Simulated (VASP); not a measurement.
OSZICAR of a VASP run on KBr (rock salt):

File OSZICAR:
```
       N       E                     dE             d eps       ncg     rms          rms(c)
DAV:   1     0.995252895973E+02    0.99525E+02   -0.69380E+03   480   0.113E+03
DAV:   2     0.474460632352E+00   -0.99051E+02   -0.91976E+02   580   0.262E+02
DAV:   3    -0.610935429667E+01   -0.65838E+01   -0.65511E+01   616   0.619E+01
DAV:   4    -0.640663019765E+01   -0.29728E+00   -0.29703E+00   892   0.112E+01
DAV:   5    -0.640734890027E+01   -0.71870E-03   -0.71869E-03   620   0.634E-01    0.289E+00
DAV:   6    -0.622530321316E+01    0.18205E+00   -0.29629E-01   592   0.279E+00    0.210E+00
DAV:   7    -0.621233701144E+01    0.12966E-01   -0.13890E-01   600   0.217E+00    0.100E+00
DAV:   8    -0.622233064457E+01   -0.99936E-02   -0.16820E-02   660   0.106E+00    0.129E-01
DAV:   9    -0.622298983678E+01   -0.65919E-03   -0.74190E-04   636   0.188E-01    0.830E-02
DAV:  10    -0.622347384852E+01   -0.48401E-03   -0.55377E-04   552   0.170E-01    0.157E-02
DAV:  11    -0.622347901584E+01   -0.51673E-05   -0.20919E-05   648   0.307E-02    0.701E-03
DAV:  12    -0.622348114009E+01   -0.21242E-05   -0.31277E-06   568   0.153E-02    0.459E-03
DAV:  13    -0.622348142525E+01   -0.28517E-06   -0.56354E-07   468   0.457E-03
   1 F= -.38756202E+01 E0= -.38756202E+01  d E =-.387562E+01
       N       E                     dE             d eps       ncg     rms          rms(c)
DAV:   1    -0.919589585219E+01   -0.29724E+01   -0.70091E+01   608   0.840E+01    0.119E+01
DAV:   2    -0.665174032283E+01    0.25442E+01   -0.49486E+00   504   0.221E+01    0.435E+00
DAV:   3    -0.608282024097E+01    0.56892E+00   -0.18874E+00   836   0.113E+01    0.220E+00
DAV:   4    -0.609315251999E+01   -0.10332E-01   -0.76527E-02   896   0.140E+00    0.132E+00
DAV:   5    -0.610429291291E+01   -0.11140E-01   -0.17968E-02   796   0.562E-01    0.257E-01
DAV:   6    -0.610551760207E+01   -0.12247E-02   -0.15609E-03   888   0.242E-01    0.786E-02
DAV:   7    -0.610557450549E+01   -0.56903E-04   -0.87541E-05   576   0.962E-02    0.244E-02
DAV:   8    -0.610556781859E+01    0.66869E-05   -0.12954E-05   760   0.392E-02    0.101E-02
DAV:   9    -0.610556775666E+01    0.61933E-07   -0.85350E-07   472   0.787E-03
   2 F= -.41306375E+01 E0= -.41306375E+01  d E =-.255017E+00
       N       E                     dE             d eps       ncg     rms          rms(c)
DAV:   1    -0.618147487272E+01   -0.75907E-01   -0.32337E+00   580   0.182E+01    0.218E+00
DAV:   2    -0.607064577478E+01    0.11083E+00   -0.24976E-01   588   0.484E+00    0.949E-01
DAV:   3    -0.604107795086E+01    0.29568E-01   -0.10903E-01   828   0.278E+00    0.670E-01
DAV:   4    -0.604194484509E+01   -0.86689E-03   -0.23698E-03   612   0.440E-01    0.299E-01
DAV:   5    -0.604240107968E+01   -0.45623E-03   -0.24012E-03   760   0.235E-01    0.613E-02
DAV:   6    -0.604243019935E+01   -0.29120E-04   -0.51352E-05   568   0.718E-02    0.190E-02
DAV:   7    -0.604243244945E+01   -0.22501E-05   -0.43651E-06   604   0.199E-02    0.909E-03
DAV:   8    -0.604243585933E+01   -0.34099E-05   -0.82278E-07   408   0.120E-02    0.149E-03
DAV:   9    -0.604243552443E+01    0.33490E-06   -0.19182E-07   300   0.332E-03
   3 F= -.41415462E+01 E0= -.41415462E+01  d E =-.265926E+00
```

Which electronic solver shows in the log?

It is blocked Davidson (ALGO = Normal, or the opening steps of other solvers). The INCAR had ALGO = Normal.

Can the final energy be trusted as converged?

The calculation finished and met its thresholds. It stopped with EDIFF = 1E-6, NELM = 100, NSW = 40 and EDIFFG = -0.02 after 3 ionic steps (PBE GGA, plane waves, VASP's PBE PAW potentials (set 64)). Energy and stress use the plane-wave basis of the starting cell.

The compound is KBr in the rock salt structure. This run relaxes it under an external pressure of 5 GPa. Symmetry was kept, so distortions that lower it aren't found.
